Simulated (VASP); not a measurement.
Method: PBE GGA, VASP's PBE PAW potentials (set 64) (plane waves; VASP 6.6.1).

VASP input:

### INCAR
```
ALGO = Normal
EDIFF = 1E-6
EDIFFG = -0.02
ENCUT = 500
GGA = PE
IBRION = 2
ISIF = 3
ISMEAR = 0
LASPH = T
LCHARG = F
LMAXMIX = 4
LREAL = F
LWAVE = F
NELM = 100
NSW = 40
PREC = Accurate
PSTRESS = 50
SIGMA = 0.05
SYSTEM = CdS
```

**POSCAR**
```
CdS
1
    2.1043013917    -3.6447567446     0.0000000000
    2.1043013917     3.6447567446     0.0000000000
    0.0000000000     0.0000000000     6.8396062971
Cd S
2 2
Direct
  0.6666670000   0.3333330000   0.5000104522
  0.3333330000   0.6666670000   0.0000104522
  0.6666670000   0.3333330000   0.8769895478
  0.3333330000   0.6666670000   0.3769895478
```

File KPOINTS:
```
kpoints
0
gamma
 6 6 4
0 0 0
```

POTCAR, in this order: Cd S (PBE.64 set). Program: vasp_std.

Output of the run:

**OUTCAR**
```
 ion  position               nearest neighbor table
   1  0.667  0.333  0.500-   4 2.57   4 2.57   4 2.57   3 2.58
   2  0.333  0.667  0.000-   3 2.57   3 2.57   3 2.57   4 2.58
   3  0.667  0.333  0.877-   2 2.57   2 2.57   2 2.57   1 2.58
   4  0.333  0.667  0.377-   1 2.57   1 2.57   1 2.57   2 2.58
  LATTYP: Found a hexagonal cell.
 ALAT       =     4.2086026273
 C/A-ratio  =     1.6251489872
 Subroutine PRICEL returns:
 Original cell was already a primitive cell.
 Subroutine GETGRP returns: Found 12 space group operations
The static configuration has the point symmetry C_3v.
 The point group associated with its full space group is C_6v.
The dynamic configuration has the point symmetry C_3v.
 Subroutine INISYM returns: Found 12 space group operations
 Subroutine IBZKPT returns following result:
 Found     21 irreducible k-points:

 Following reciprocal coordinates:
            Coordinates               Weight
  0.000000  0.000000  0.000000      1.000000
  0.166667  0.000000  0.000000      6.000000
  0.333333  0.000000  0.000000      6.000000
  0.500000  0.000000  0.000000      3.000000
  0.166667  0.166667  0.000000      6.000000
  0.333333  0.166667  0.000000     12.000000
  0.333333  0.333333  0.000000      2.000000
  0.000000  0.000000  0.250000      2.000000
  0.166667  0.000000  0.250000     12.000000
  0.333333  0.000000  0.250000     12.000000
  0.500000  0.000000  0.250000      6.000000
  0.166667  0.166667  0.250000     12.000000
  0.333333  0.166667  0.250000     24.000000
  0.333333  0.333333  0.250000      4.000000
  0.000000  0.000000  0.500000      1.000000
  0.166667  0.000000  0.500000      6.000000
  0.333333  0.000000  0.500000      6.000000
  0.500000  0.000000  0.500000      3.000000
  0.166667  0.166667  0.500000      6.000000
  0.333333  0.166667  0.500000     12.000000
...
```

**OSZICAR**
```
       N       E                     dE             d eps       ncg     rms          rms(c)
DAV:   1     0.243819169434E+03    0.24382E+03   -0.17277E+04   924   0.144E+03
DAV:   2     0.301186959668E+00   -0.24352E+03   -0.23829E+03  1044   0.353E+02
DAV:   3    -0.132510314299E+02   -0.13552E+02   -0.13483E+02  1116   0.834E+01
DAV:   4    -0.134013755605E+02   -0.15034E+00   -0.15025E+00  1032   0.874E+00
DAV:   5    -0.134041860004E+02   -0.28104E-02   -0.28103E-02  1128   0.116E+00    0.106E+01
DAV:   6    -0.123172270065E+02    0.10870E+01   -0.26477E+00  1190   0.163E+01    0.840E+00
DAV:   7    -0.123013585390E+02    0.15868E-01   -0.78026E-01  1050   0.513E+00    0.398E+00
DAV:   8    -0.122995502591E+02    0.18083E-02   -0.10712E-01  1074   0.347E+00    0.500E-01
DAV:   9    -0.122973959721E+02    0.21543E-02   -0.21586E-02  1158   0.184E+00    0.147E-01
DAV:  10    -0.122976528368E+02   -0.25686E-03   -0.15941E-03  1068   0.405E-01    0.113E-01
DAV:  11    -0.122977802508E+02   -0.12741E-03   -0.25059E-04  1092   0.116E-01    0.102E-01
DAV:  12    -0.122978158268E+02   -0.35576E-04   -0.21264E-04  1014   0.897E-02    0.186E-02
DAV:  13    -0.122978148730E+02    0.95384E-06   -0.15414E-05  1134   0.301E-02    0.608E-03
DAV:  14    -0.122978162730E+02   -0.14000E-05   -0.18031E-06   840   0.735E-03    0.877E-03
DAV:  15    -0.122978156326E+02    0.64039E-06   -0.11495E-06   744   0.780E-03
   1 F= -.90236774E+01 E0= -.90236774E+01  d E =-.902368E+01
       N       E                     dE             d eps       ncg     rms          rms(c)
DAV:   1    -0.174427095000E+02   -0.51449E+01   -0.11157E+02   984   0.113E+02    0.168E+01
DAV:   2    -0.123739876930E+02    0.50687E+01   -0.16309E+01   978   0.592E+01    0.507E+00
DAV:   3    -0.120459114120E+02    0.32808E+00   -0.19892E+00   954   0.109E+01    0.399E+00
DAV:   4    -0.120267678871E+02    0.19144E-01   -0.59641E-02   978   0.260E+00    0.250E+00
DAV:   5    -0.120133014370E+02    0.13466E-01   -0.15773E-02   974   0.981E-01    0.142E+00
DAV:   6    -0.120119735780E+02    0.13279E-02   -0.73923E-03  1020   0.710E-01    0.148E-01
DAV:   7    -0.120119914835E+02   -0.17906E-04   -0.37059E-04  1068   0.217E-01    0.394E-02
DAV:   8    -0.120119978035E+02   -0.63199E-05   -0.19846E-05  1014   0.325E-02    0.664E-03
DAV:   9    -0.120119990221E+02   -0.12186E-05   -0.16247E-06   808   0.102E-02    0.338E-03
DAV:  10    -0.120119999612E+02   -0.93914E-06   -0.11594E-06   702   0.763E-03
   2 F= -.91183189E+01 E0= -.91183189E+01  d E =-.946415E-01
       N       E                     dE             d eps       ncg     rms          rms(c)
DAV:   1    -0.127925650364E+02   -0.78057E+00   -0.13753E+01   978   0.433E+01    0.651E+00
DAV:   2    -0.122557013477E+02    0.53686E+00   -0.13873E+00   972   0.161E+01    0.244E+00
DAV:   3    -0.121958834543E+02    0.59818E-01   -0.15454E-01  1044   0.386E+00    0.215E+00
DAV:   4    -0.121853044695E+02    0.10579E-01   -0.12416E-02   930   0.777E-01    0.519E-01
DAV:   5    -0.121836827922E+02    0.16217E-02   -0.54259E-03  1146   0.904E-01    0.115E-01
DAV:   6    -0.121837271037E+02   -0.44311E-04   -0.61066E-04   930   0.225E-01    0.672E-02
DAV:   7    -0.121837327880E+02   -0.56844E-05   -0.79775E-06  1056   0.230E-02    0.366E-02
DAV:   8    -0.121837340185E+02   -0.12305E-05   -0.94259E-06   948   0.279E-02    0.103E-02
DAV:   9    -0.121837347644E+02   -0.74584E-06   -0.89306E-07   708   0.703E-03
   3 F= -.91619300E+01 E0= -.91619300E+01  d E =-.138253E+00
```

**OUTCAR**
```
------------------------ aborting loop because EDIFF is reached ----------------------------------------
  FORCE on cell =-STRESS in cart. coord.  units (eV):
  Direction    XX          YY          ZZ          XY          YZ          ZX
  --------------------------------------------------------------------------------------
  Total        3.0102593      3.0102590      3.0089269      0.0000000      0.0000000      0.0000000
  in kB       49.8089634     49.8089585     49.7869175      0.0000000      0.0000000      0.0000000
  external PRESSURE =      -0.1983868 kB  Pullay stress =      50.0000000 kB
  volume of cell :       96.83
      direct lattice vectors                 reciprocal lattice vectors
     2.048687086 -3.548429946  0.000000000     0.244058745 -0.140907389  0.000000000
     2.048687086  3.548429946  0.000000000     0.244058745  0.140907389  0.000000000
     0.000000000  0.000000000  6.659860379     0.000000000  0.000000000  0.150153298
  FREE ENERGIE OF THE ION-ELECTRON SYSTEM (eV)
  ---------------------------------------------------
  free  energy   TOTEN  =       -12.1837347644 eV

  energy  without entropy=      -12.1837347644  energy(sigma->0) =      -12.18373476
  enthalpy is  TOTEN    =        -9.1619299584 eV   P V=        3.0218048060

 reached required accuracy - stopping structural energy minimisation
```
(Selected blocks of OUTCAR.)

CONTCAR:
```
CdS
   1.00000000000000
     2.0486870857996475   -3.5484299461354576    0.0000000000000000
     2.0486870857996475    3.5484299461354576    0.0000000000000000
     0.0000000000000000    0.0000000000000000    6.6598603786910875
  Cd              S
     2     2
Direct
     0.6666669999999968    0.3333330000000032    0.5000294315868504
     0.3333330000000032    0.6666669999999968    0.0000294315868504
     0.6666669999999968    0.3333330000000032    0.8769705684131520
     0.3333330000000032    0.6666669999999968    0.3769705684131521
```

OUTCAR:
```
 val. band max:        1.5259206885   @ k =   0.0000   0.0000   0.0000

 cond. band min:       2.8135836467   @ k =   0.0000   0.0000   0.0000


 Fermi energy:         1.7730414049

 k-point     1 :       0.0000    0.0000    0.0000
  band No.  band energies     occupation
      1     -11.0006      2.00000
      2     -10.5442      2.00000
      3      -6.2713      2.00000
      4      -6.2665      2.00000
      5      -6.2665      2.00000
      6      -6.1765      2.00000
      7      -6.1765      2.00000
      8      -5.8168      2.00000
      9      -5.8168      2.00000
     10      -5.7168      2.00000
     11      -5.7168      2.00000
     12      -5.3513      2.00000
     13      -3.0081      2.00000
     14       0.7297      2.00000
     15       0.7297      2.00000
     16       1.4794      2.00000
     17       1.5259      2.00000
     18       1.5259      2.00000
     19       2.8136      0.00000
     20       4.3516      0.00000
     21       7.9960      0.00000
     22       7.9960      0.00000

 k-point     2 :       0.1667    0.0000    0.0000
  band No.  band energies     occupation
      1     -10.9002      2.00000
      2     -10.5011      2.00000
      3      -6.2393      2.00000
      4      -6.2259      2.00000
      5      -6.1917      2.00000
      6      -6.1254      2.00000
      7      -6.1178      2.00000
      8      -5.8396      2.00000
      9      -5.8149      2.00000
     10      -5.7580      2.00000
     11      -5.7079      2.00000
     12      -5.2835      2.00000
     13      -2.8143      2.00000
     14      -0.2794      2.00000
     15       0.3050      2.00000
     16       0.3943      2.00000
     17       1.2676      2.00000
     18       1.3255      2.00000
     19       3.9606      0.00000
     20       5.2358      0.00000
     21       7.2868      0.00000
     22       8.3524      0.00000

 k-point     3 :       0.3333    0.0000    0.0000
  band No.  band energies     occupation
      1     -10.6834      2.00000
...
```

Energy and stress use the plane-wave basis of the starting cell.

The compound is CdS in the wurtzite structure. This run relaxes it under an external pressure of 5 GPa, where real CdS has already turned to rocksalt, so the wurtzite cell here is metastable. Symmetry was kept, so distortions that lower it aren't found.
